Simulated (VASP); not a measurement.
A VASP calculation is set up with these files.

KPOINTS:
```
K-points
0
gamma
 7 7 1
```

**INCAR**
```
ALGO = Normal
EDIFF = 1E-6
ENCUT = 400
GGA = PE
ISMEAR = 0
LASPH = .True.
LCHARG = .True.
LMAXMIX = 4
LREAL = .False.
LWAVE = .False.
NELM = 100
PREC = Accurate
SIGMA = 0.05
SYSTEM = MoS2
```

POSCAR:
```
MoS2
1.0
  3.1835248919   0.0000000000   0.0000000000
 -1.5917624460   2.7570138902   0.0000000000
  0.0000000000   0.0000000000  22.2148806704
Mo S
2 4
Cartesian
  1.5917640377   0.9190037111   3.3642155818
 -0.0000015918   1.8380101791  18.8506650886
 -0.0000015918   1.8380101791   4.9260407891
  1.5917640377   0.9190037111  17.2888398813
  1.5917640377   0.9190037111  20.4118506073
 -0.0000015918   1.8380101791   1.8030300631
```

POTCAR, in this order: Mo_sv S (PBE.64 set). Program: vasp_std.

Problem. Write an equivalent input for the unnamed code.

Solution. One equivalent input (not run):
Unnamed-code input:
```yaml
crystal:
  lattice:
    - [3.1835249, 0.0000000, 0.0000000]
    - [-1.5917624, 2.7570139, 0.0000000]
    - [0.0000000, 0.0000000, 22.2148807]
  atoms:
    - { symbol: Mo, position: [0.6666670, 0.3333330, 0.1514397] }
    - { symbol: Mo, position: [0.3333330, 0.6666670, 0.8485603] }
    - { symbol: S, position: [0.3333330, 0.6666670, 0.2217451] }
    - { symbol: S, position: [0.6666670, 0.3333330, 0.7782549] }
    - { symbol: S, position: [0.6666670, 0.3333330, 0.9188368] }
    - { symbol: S, position: [0.3333330, 0.6666670, 0.0811632] }
kpoints:
  mp_grid: { grid: [7, 7, 1] }
hamiltonian:
  xc: pbe
  pseudopotentials: { kind: paw }
scf:
  occupations: { method: gaussian, width: 0.05 }
  max_iter: 100
output: { forces: true, stress: true, eigenvalues: true }
```
The two are equivalent in intent, not identical: each code has its own PAW files, so the cut-off isn't converted (ENCUT is set for VASP's; basis.ecutwfc is left out, and the unnamed code then takes the one that its files recommend); the unnamed code stops its SCF on the density residual and VASP on the energy change (EDIFF).

The cell is a sheet with vacuum, built from a database entry that may be metastable or hypothetical.
